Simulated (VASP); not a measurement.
**ZnSe in VASP: how settings move the PBE single point**

The PBE single point of ZnSe in the zincblende structure, under +4.0 % strain along z alone is repeated with altered inputs. Which of them can be trusted?

The runs shown are made with VASP 6.6.1. PAW datasets, plane waves. Calculated at 0 K for a non-magnetic (in the reference) cell.

## 1. The structure to begin with

The cell comes from an earlier relaxation with r2SCAN in another program, then strained, with the atoms relaxed again. Some of the altered inputs switch spin polarisation on.

Space group I-4m2 (No. 119), tetragonal; a = 4.006 Å, c = 5.891 Å in the conventional setting, 23.63 Å³ an atom. Zn has 4 Se at 2.49 Å; Se has 4 Zn at 2.49 Å.

The structure in full:

```
CELL_PARAMETERS angstrom
0.00000 2.83242 2.94572
2.83242 0.00000 2.94572
2.83242 2.83242 0.00000
ATOMIC_POSITIONS crystal
Zn 0.00000 0.00000 0.00000
Se 0.25000 0.25000 0.25000
```

## 2. The reference run

Contents of INCAR:

```
ENCUT = 520.000000
SIGMA = 0.020000
EDIFF = 1.00e-07
GGA = PE
PREC = Accurate
IBRION = -1
ISIF = 2
ISMEAR = -1
NBANDS = 16
NELM = 120
NSW = 0
LASPH = .TRUE.
LCHARG = .TRUE.
LELF = .TRUE.
LWAVE = .FALSE.
LREAL = .FALSE.
```

Contents of KPOINTS:

```
KPOINTS created by Atomic Simulation Environment
0
Gamma
8 8 8
0 0 0
```

Contents of POSCAR:

```
Zn Se
 1.0000000000000000
     0.0000000000000000    2.8324206844000002    2.9457175117999999
     2.8324206844000002    0.0000000000000000    2.9457175117999999
     2.8324206844000002    2.8324206844000002    0.0000000000000000
 Zn  Se
   1   1
Cartesian
  0.0000000000000000  0.0000000000000000  0.0000000000000000
  1.4162103422000001  1.4162103422000001  1.4728587558999999
```

A file KPOINTS_OPT adds named points for the levels; it doesn't enter the self-consistent loop.

Potentials: the recommended PBE PAW datasets, 18 valence electrons.

On the command line:

```sh
$ mpirun -np 1 vasp_std
```

The closing lines of the self-consistent loop in OSZICAR:

```text
DAV:  11    -0.602712598154E+01   -0.27565E-05   -0.27772E-05  2224   0.423E-02    0.490E-03
DAV:  12    -0.602712718525E+01   -0.12037E-05   -0.35671E-06  2488   0.126E-02    0.324E-03
DAV:  13    -0.602712727668E+01   -0.91436E-07   -0.60436E-07  2328   0.602E-03
   1 F= -.60271273E+01 E0= -.60271273E+01  d E =-.632202E-11
```

It took 40 s on 1 MPI rank of Intel Xeon Platinum 8488C, shared host; peak memory 0.22 GiB.

It gives: energy (σ→0) -6.0271 eV, pressure -0.01 GPa, gap on the mesh 1.08 eV.

## 3. Altered input 1

Contents of INCAR:

```
ENCUT = 520.000000
SIGMA = 0.020000
EDIFF = 1.00e-07
GGA = PE
PREC = Accurate
IBRION = -1
ISIF = 2
ISMEAR = -1
NBANDS = 16
NSW = 0
LASPH = .TRUE.
LCHARG = .FALSE.
LWAVE = .FALSE.
LREAL = .FALSE.
ISPIN = 2
MAGMOM = -1 -1
NELM = 71
```

KPOINTS is that of step 2.

POSCAR is that of step 2.

On the command line:

```sh
$ mpirun -np 1 vasp_std
```

Standard output, without the iteration lines:

```text
POSCAR found type information on POSCAR ZnSe
 POSCAR found :  2 types and       2 ions
 LDA part: xc-table for (Slater+PW92), standard interpolation
 POSCAR, INCAR and KPOINTS ok, starting setup
 FFT: planning ... GRIDC
 FFT: planning ... GRID_SOFT
 FFT: planning ... GRID
 WAVECAR not read
 entering main loop
```

OSZICAR:

```text
N       E                     dE             d eps       ncg     rms          rms(c)
DAV:   1     0.880293802181E+02    0.88029E+02   -0.86673E+03  3784   0.127E+03
DAV:   2    -0.202477408430E+00   -0.88232E+02   -0.82777E+02  4192   0.250E+02
DAV:   3    -0.588213278001E+01   -0.56797E+01   -0.56548E+01  4736   0.620E+01
DAV:   4    -0.592882614546E+01   -0.46693E-01   -0.46688E-01  4504   0.594E+00
DAV:   5    -0.592905111098E+01   -0.22497E-03   -0.22496E-03  4904   0.378E-01    0.862E+00
DAV:   6    -0.600895347071E+01   -0.79902E-01   -0.63992E-01  5328   0.232E+01    0.439E+00
DAV:   7    -0.602938466441E+01   -0.20431E-01   -0.15413E-01  4096   0.338E+00    0.224E+00
DAV:   8    -0.602710963827E+01    0.22750E-02   -0.19756E-02  4144   0.130E+00    0.892E-01
DAV:   9    -0.602693330050E+01    0.17634E-03   -0.15172E-03  4880   0.535E-01    0.325E-01
DAV:  10    -0.602701000788E+01   -0.76707E-04   -0.61146E-04  4472   0.273E-01    0.666E-02
DAV:  11    -0.602708486681E+01   -0.74859E-04   -0.11263E-04  4864   0.113E-01    0.405E-02
DAV:  12    -0.602711926898E+01   -0.34402E-04   -0.25993E-05  4528   0.400E-02    0.251E-02
DAV:  13    -0.602712627393E+01   -0.70049E-05   -0.83622E-06  4752   0.192E-02    0.394E-03
DAV:  14    -0.602712695642E+01   -0.68249E-06   -0.64516E-07  4552   0.785E-03    0.204E-03
DAV:  15    -0.602712731094E+01   -0.35452E-06   -0.37695E-07  4640   0.373E-03    0.821E-04
DAV:  16    -0.602712730992E+01    0.10220E-08   -0.41953E-08  3968   0.233E-03
   1 F= -.60271273E+01 E0= -.60271273E+01  d E =-.631630E-11  mag=    -0.0000
```

Parts of OUTCAR:

```text
k-points           NKPTS =     59   k-points in BZ     NKDIM =     59   number of bands    NBANDS=     16

   NELECT =      18.0000    total number of electrons

   dimension x,y,z NGX =    30 NGY =   30 NGZ =   30
   dimension x,y,z NGXF=    60 NGYF=   60 NGZF=   60

  energy-cutoff  :      520.00
  volume of cell :       47.26
      direct lattice vectors                 reciprocal lattice vectors
     0.000000000  2.832420684  2.945717512    -0.176527450  0.176527450  0.169737932
     2.832420684  0.000000000  2.945717512     0.176527450 -0.176527450  0.169737932
     2.832420684  2.832420684  0.000000000     0.176527450  0.176527450 -0.169737932

 k-points in reciprocal lattice and weights: KPOINTS created by Atomic Simulation Env
   0.00000000  0.00000000  0.00000000       0.002
   0.12500000  0.00000000  0.00000000       0.016
   0.25000000  0.00000000  0.00000000       0.016
   0.37500000  0.00000000  0.00000000       0.016
   0.50000000  0.00000000  0.00000000       0.008
   0.12500000  0.12500000  0.00000000       0.004
   0.25000000  0.12500000  0.00000000       0.016
   0.37500000  0.12500000  0.00000000       0.016
[... 51 more k-points ...]

 E-fermi :   1.7468

 k-point     1 :       0.0000    0.0000    0.0000
  band No.  band energies     occupation
      1     -11.7248      1.00000
      2      -5.1299      1.00000
      3      -5.1123      1.00000
      4      -5.1123      1.00000
      5      -4.7859      1.00000
      6      -4.7812      1.00000
      7       1.1949      1.00000
      8       1.3452      1.00000
      9       1.3452      1.00000
     10       2.4289      0.00000
     11       7.1101      0.00000
     12       7.1101      0.00000
     13       7.1290      0.00000
     14      11.0740      0.00000
     15      12.3023      0.00000
     16      13.0260      0.00000

 k-point     2 :       0.1250    0.0000    0.0000
  band No.  band energies     occupation
      1     -11.6312      1.00000
      2      -5.1178      1.00000
      3      -5.1016      1.00000
      4      -5.0974      1.00000
      5      -4.7861      1.00000
      6      -4.7832      1.00000
      7      -0.0028      1.00000
      8       1.0950      1.00000
      9       1.2150      1.00000
     10       3.4280      0.00000
     11       7.0034      0.00000
     12       7.3609      0.00000
     13       7.3756      0.00000
     14      11.5994      0.00000
     15      11.9872      0.00000
     16      12.1795      0.00000

 k-point     3 :       0.2500    0.0000    0.0000
  band No.  band energies     occupation
      1     -11.3893      1.00000
      2      -5.0822      1.00000
      3      -5.0642      1.00000
      4      -5.0492      1.00000
      5      -4.7842      1.00000
      6      -4.7819      1.00000
      7      -1.6561      1.00000
      8       0.7668      1.00000
      9       0.9349      1.00000
     10       3.9370      0.00000
     11       7.5372      0.00000
     12       7.7840      0.00000
     13       7.8764      0.00000
     14      11.5069      0.00000
     15      11.7933      0.00000
     16      12.0673      0.00000

[... the tables of k-points 4 to 59 left out ...]

  Total        0.1380041      0.1380041     -0.2893358      0.0000000      0.0000000     -0.0000000
  in kB        4.6780602      4.6780602     -9.8079041      0.0000000      0.0000000     -0.0000000
  external PRESSURE =      -0.1505946 kB  Pullay stress =       0.0000000 kB

 POSITION                                       TOTAL-FORCE (eV/Angst)
 -----------------------------------------------------------------------------------
      0.00000      0.00000      0.00000         0.000000      0.000000      0.000000
      1.41621      1.41621      1.47286        -0.000000     -0.000000     -0.000000
 -----------------------------------------------------------------------------------
    total drift:                               -0.000001     -0.000001     -0.000001

  FREE ENERGIE OF THE ION-ELECTRON SYSTEM (eV)
  ---------------------------------------------------
  free  energy   TOTEN  =        -6.0271273099 eV

  energy  without entropy=       -6.0271273099  energy(sigma->0) =       -6.02712731
```

Wall time 90 s (1 MPI rank of Intel Xeon Platinum 8488C, shared host); peak memory 0.23 GiB.

Changed: ISPIN = 2, MAGMOM = -1 -1, NELM = 71. VASP runs to the end. Against the reference the energy moves by less than 0.1 meV/atom. The run starts with moments and ends with 0.00 μB a cell: no net moment is left.

## 4. Altered input 2

Contents of INCAR:

```
ENCUT = 520.000000
SIGMA = 0.020000
PREC = Accurate
IBRION = -1
ISIF = 2
ISMEAR = -1
NBANDS = 16
NELM = 120
NSW = 0
LASPH = .TRUE.
LCHARG = .FALSE.
LWAVE = .FALSE.
LREAL = .FALSE.
METAGGA = TPSS
EDIFF = 1e-08
```

KPOINTS is that of step 2.

POSCAR is that of step 2.

On the command line:

```sh
$ mpirun -np 1 vasp_std
```

Printed to the terminal (iteration lines stand in OSZICAR):

```text
POSCAR found type information on POSCAR ZnSe
 POSCAR found :  2 types and       2 ions
 -----------------------------------------------------------------------------
|                                                                             |
|                                                                             |
|     You enforced a specific xc type in the INCAR file but a different       |
|     I HOPE YOU KNOW WHAT YOU ARE DOING!                                     |
|                                                                             |
 -----------------------------------------------------------------------------

 LDA part: xc-table for (None), standard interpolation
 POSCAR, INCAR and KPOINTS ok, starting setup
 FFT: planning ... GRIDC
 FFT: planning ... GRID_SOFT
 FFT: planning ... GRID
 WAVECAR not read
 entering main loop
```

OSZICAR:

```text
N       E                     dE             d eps       ncg     rms          rms(c)
DAV:   1     0.711094599185E+02    0.71109E+02   -0.90671E+03  1896   0.134E+03
DAV:   2    -0.179951870740E+02   -0.89105E+02   -0.83729E+02  2080   0.258E+02
DAV:   3    -0.236177719651E+02   -0.56226E+01   -0.55977E+01  2424   0.652E+01
DAV:   4    -0.236635057936E+02   -0.45734E-01   -0.45729E-01  2208   0.606E+00
DAV:   5    -0.236637196577E+02   -0.21386E-03   -0.21386E-03  2520   0.399E-01    0.446E+00
DAV:   6    -0.222169476602E+02    0.14468E+01   -0.34079E+00  1920   0.370E+01    0.327E+00
DAV:   7    -0.221729239969E+02    0.44024E-01   -0.47915E-01  2440   0.659E+00    0.189E+00
DAV:   8    -0.221682271409E+02    0.46969E-02   -0.85905E-02  2056   0.219E+00    0.547E-01
DAV:   9    -0.221702475040E+02   -0.20204E-02   -0.51496E-03  2112   0.535E-01    0.177E-01
DAV:  10    -0.221703797912E+02   -0.13229E-03   -0.11950E-03  2344   0.224E-01    0.692E-02
DAV:  11    -0.221704283533E+02   -0.48562E-04   -0.91975E-05  2416   0.878E-02    0.237E-02
DAV:  12    -0.221705040563E+02   -0.75703E-04   -0.15823E-04  2224   0.842E-02    0.754E-03
DAV:  13    -0.221705077935E+02   -0.37371E-05   -0.10322E-05  2392   0.279E-02    0.597E-03
DAV:  14    -0.221705094604E+02   -0.16670E-05   -0.66237E-06  2248   0.205E-02    0.262E-03
DAV:  15    -0.221705093991E+02    0.61382E-07   -0.18738E-07  2384   0.597E-03    0.351E-04
DAV:  16    -0.221705094377E+02   -0.38619E-07   -0.64650E-08  2400   0.205E-03    0.234E-04
DAV:  17    -0.221705094309E+02    0.67396E-08   -0.10967E-09  1840   0.598E-04
   1 F= -.22170509E+02 E0= -.22170509E+02  d E =-.269328E-10
```

Parts of OUTCAR:

```text
k-points           NKPTS =     59   k-points in BZ     NKDIM =     59   number of bands    NBANDS=     16

   NELECT =      18.0000    total number of electrons

   dimension x,y,z NGX =    30 NGY =   30 NGZ =   30
   dimension x,y,z NGXF=    60 NGYF=   60 NGZF=   60

  energy-cutoff  :      520.00
  volume of cell :       47.26
      direct lattice vectors                 reciprocal lattice vectors
     0.000000000  2.832420684  2.945717512    -0.176527450  0.176527450  0.169737932
     2.832420684  0.000000000  2.945717512     0.176527450 -0.176527450  0.169737932
     2.832420684  2.832420684  0.000000000     0.176527450  0.176527450 -0.169737932

 k-points in reciprocal lattice and weights: KPOINTS created by Atomic Simulation Env
   0.00000000  0.00000000  0.00000000       0.002
   0.12500000  0.00000000  0.00000000       0.016
   0.25000000  0.00000000  0.00000000       0.016
   0.37500000  0.00000000  0.00000000       0.016
   0.50000000  0.00000000  0.00000000       0.008
   0.12500000  0.12500000  0.00000000       0.004
   0.25000000  0.12500000  0.00000000       0.016
   0.37500000  0.12500000  0.00000000       0.016
[... 51 more k-points ...]

 E-fermi :   1.6160

 k-point     1 :       0.0000    0.0000    0.0000
  band No.  band energies     occupation
      1     -11.9764      2.00000
      2      -5.3436      2.00000
      3      -5.3258      2.00000
      4      -5.3258      2.00000
      5      -5.0090      2.00000
      6      -5.0055      2.00000
      7       1.0963      2.00000
      8       1.2448      2.00000
      9       1.2448      2.00000
     10       2.5405      0.00000
     11       7.2374      0.00000
     12       7.2374      0.00000
     13       7.2576      0.00000
     14      11.1572      0.00000
     15      12.4365      0.00000
     16      13.1772      0.00000

 k-point     2 :       0.1250    0.0000    0.0000
  band No.  band energies     occupation
      1     -11.8813      2.00000
      2      -5.3310      2.00000
      3      -5.3147      2.00000
      4      -5.3111      2.00000
      5      -5.0093      2.00000
      6      -5.0074      2.00000
      7      -0.0735      2.00000
      8       0.9965      2.00000
      9       1.1157      2.00000
     10       3.5123      0.00000
     11       7.1097      0.00000
     12       7.4900      0.00000
     13       7.5037      0.00000
     14      11.7121      0.00000
     15      12.0941      0.00000
     16      12.3051      0.00000

 k-point     3 :       0.2500    0.0000    0.0000
  band No.  band energies     occupation
      1     -11.6355      2.00000
      2      -5.2959      2.00000
      3      -5.2783      2.00000
      4      -5.2588      2.00000
      5      -5.0079      2.00000
      6      -5.0048      2.00000
      7      -1.7480      2.00000
      8       0.6685      2.00000
      9       0.8369      2.00000
     10       4.0330      0.00000
     11       7.6440      0.00000
     12       7.9104      0.00000
     13       7.9802      0.00000
     14      11.6152      0.00000
     15      11.9148      0.00000
     16      12.1539      0.00000

[... the tables of k-points 4 to 59 left out ...]

  Total       -0.1320381     -0.1320381     -0.5490474      0.0000000      0.0000000     -0.0000000
  in kB       -4.4758259     -4.4758259    -18.6116032      0.0000000      0.0000000     -0.0000000
  external PRESSURE =      -9.1877517 kB  Pullay stress =       0.0000000 kB

 POSITION                                       TOTAL-FORCE (eV/Angst)
 -----------------------------------------------------------------------------------
      0.00000      0.00000      0.00000        -0.000000     -0.000000     -0.000000
      1.41621      1.41621      1.47286         0.000000      0.000000      0.000000
 -----------------------------------------------------------------------------------
    total drift:                                0.000005      0.000005     -0.000006

  FREE ENERGIE OF THE ION-ELECTRON SYSTEM (eV)
  ---------------------------------------------------
  free  energy   TOTEN  =       -22.1705094309 eV

  energy  without entropy=      -22.1705094309  energy(sigma->0) =      -22.17050943
```

Wall time 2.5 min (1 MPI rank of Intel Xeon Platinum 8488C, shared host); peak memory 0.2 GiB.

Changed: METAGGA = TPSS, EDIFF = 1e-08. VASP runs to the end. Its total energy is on another scale than the reference's; the pressure goes from 0.0 to -0.9 GPa, the gap on the mesh goes from 1.08 to 1.30 eV. The functional is now TPSS, on datasets made with PBE.

[end of part 1 of 2]
